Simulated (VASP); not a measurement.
The cell holds one ZnF₂ (rutile) (110) slab, with vacuum along c, ions free to move until forces fall under 0.03 eV/Å, no reconstruction beyond this cell, dipole correction on. Ionisation potential and electron affinity count from the cell's own band edges, surface states included.

Here is the system:

```
CELL_PARAMETERS angstrom
      3.18625     0.00000     0.00000
      0.00000     6.79459     0.00000
      0.00000     0.00000    25.52539
ATOMIC_POSITIONS crystal
  F  0.00000 0.50000 0.31718
  F  0.00000 0.00000 0.44785
  F  0.50000 0.81640 0.36039
  F  0.50000 0.18360 0.36039
  F  0.00000 0.50000 0.41961
  F  0.00000 0.50000 0.58039
  F  0.50000 0.29981 0.50000
  F  0.50000 0.70019 0.50000
  F  0.00000 0.00000 0.55215
  F  0.50000 0.81640 0.63961
  F  0.50000 0.18360 0.63961
  F  0.00000 0.50000 0.68282
  Zn 0.00000 0.00000 0.36914
  Zn 0.50000 0.50000 0.36207
  Zn 0.00000 0.50000 0.50000
  Zn 0.50000 0.00000 0.50000
  Zn 0.00000 0.00000 0.63086
  Zn 0.50000 0.50000 0.63793
```

Calculation: PBE GGA, VASP's PBE PAW potentials (set 64) (plane waves; VASP). Numerical set-up: 450 eV cut-off, 6×3×1 Γ-centred mesh, Gaussian smearing of 0.050 eV, potentials F Zn.

Slab and bulk use different k-meshes, so the surface energy is good to a few per cent at best.

Q: Predict its surface energy, ionisation potential, electron affinity.

A: 
surface energy: 0.41 J/m²
ionisation potential: 8.18 eV
electron affinity: 5.14 eV

The cell is a thin slab with vacuum, built from ZnF2 (rutile): (110) face.
